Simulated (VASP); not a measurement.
Here is the system:

```
CELL_PARAMETERS angstrom
     -0.04554     2.27706     2.27706
      2.23152     0.00000     2.23152
      2.27706     2.27706    -0.04554
ATOMIC_POSITIONS crystal
  Zr 0.00000 0.00000 0.00000
  N  0.50000 0.50000 0.50000
```

These are PBEsol GGA, VASP's PBE PAW potentials (set 64) (plane waves; VASP) values and carry that method's errors. Run with 600 eV cut-off, 12×12×12 Γ-centred mesh, first-order Methfessel-Paxton smearing of 0.10 eV, potentials Zr_sv N.

### Question
Estimate the energy per atom (σ→0), band gap (on the k-mesh) with the smallest direct gap where there is one.

### Answer

The band gap (on the k-mesh) is none (metal, semimetal or under 0.01 eV) and the energy per atom (σ→0) is -10.773 eV/atom.

Total energies compare only between runs with the same potentials, cut-off and functional.

The compound is ZrN in the rock salt structure. This cell was strained or had an atom moved on purpose. The electron count is odd and the run is not spin-polarised, which forces a metal.
